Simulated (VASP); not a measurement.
VASP input:

File POSCAR:
```
Sn
6.533020
  0.0000000000   0.5000000000   0.4978859700
  0.4988585677   0.0000000000   0.4978859700
  0.4988585677   0.5000000000   0.0000000000
Sn
2
Cartesian
  0.0000000000   0.0000000000   0.0000000000
  0.2627937049   0.2500000000   0.2489429850
```

File KPOINTS:
```
Automatic mesh
0
Gamma
6 6 6
0 0 0
```

### INCAR
```
SYSTEM  =  Sn
PREC  =  Accurate; ENCUT  =  400; LREAL  =  .FALSE.
LASPH  =  .TRUE.
EDIFF  =  1E-6; NELM  =  100; ALGO  =  Normal
LMAXMIX  =  4
ISMEAR  =  0; SIGMA  =  0.05
GGA  =  PE
ISIF  =  2
LWAVE  =  .FALSE.; LCHARG  =  .FALSE.
```

POTCAR, in this order: Sn_d (PBE.64 set). Program: vasp_std.

Write an equivalent input for the unnamed code.

One equivalent input (not run):
Unnamed-code input:
```yaml
crystal:
  lattice:
    - [0.0000000, 3.2665100, 3.2526990]
    - [3.2590530, 0.0000000, 3.2526990]
    - [3.2590530, 3.2665100, 0.0000000]
  atoms:
    - { symbol: Sn, position: [0.0000000, 0.0000000, 0.0000000] }
    - { symbol: Sn, position: [0.2366050, 0.2633950, 0.2633950] }
kpoints:
  mp_grid: { grid: [6, 6, 6] }
hamiltonian:
  xc: pbe
  pseudopotentials: { kind: paw }
scf:
  occupations: { method: gaussian, width: 0.05 }
  max_iter: 100
output: { forces: true, stress: true, eigenvalues: true }
```
The two are equivalent in intent, not identical: each code has its own PAW files, so the cut-off isn't converted (ENCUT is set for VASP's; basis.ecutwfc is left out, and the unnamed code then takes the one that its files recommend); the unnamed code stops its SCF on the density residual and VASP on the energy change (EDIFF).

The compound is Sn in the diamond structure, grey tin, stable below 13 °C. The cell was not relaxed at this level, atoms are displaced from their ideal sites.
